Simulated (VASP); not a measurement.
Consider the following.

```
CELL_PARAMETERS angstrom
      2.84551     0.00000     0.00000
      0.00000     2.84551     0.00000
      0.00000     0.00000     2.84551
ATOMIC_POSITIONS crystal
  Al 0.99682 0.98524 0.99725
  Fe 0.50318 0.51476 0.50275
```

Method: PBE GGA, VASP's PBE PAW potentials (set 64) (plane waves; VASP 6.6.1). Settings: 300 eV cut-off, 7×7×7 Γ-centred mesh, Gaussian smearing of 0.10 eV, potentials Al Fe.

At this cut-off the stress carries a Pulay error, which pulls relaxed volumes low. The run has a spin-polarised start.

Task: Estimate the cell moment, energy per atom (σ→0), pressure, largest force.

Result: 
| Quantity | Result |
|---|---|
| cell moment | 0.60 μB |
| energy per atom (σ→0) | -6300 meV/atom |
| pressure | 6.13 GPa |
| largest force | 0.777 eV/Å |

Task: Give the moment on each site (PAW-sphere projection).

Result: 
```csv
site,moment (μB)
Al1,-0.02
Fe2,0.63
```

The absolute energy has meaning only against runs of the same code, potentials and settings.

The structure comes from a computed database's AlFe entry; how it stands against other phases isn't given here. The cell was not relaxed at this level, atoms are displaced from their ideal sites.
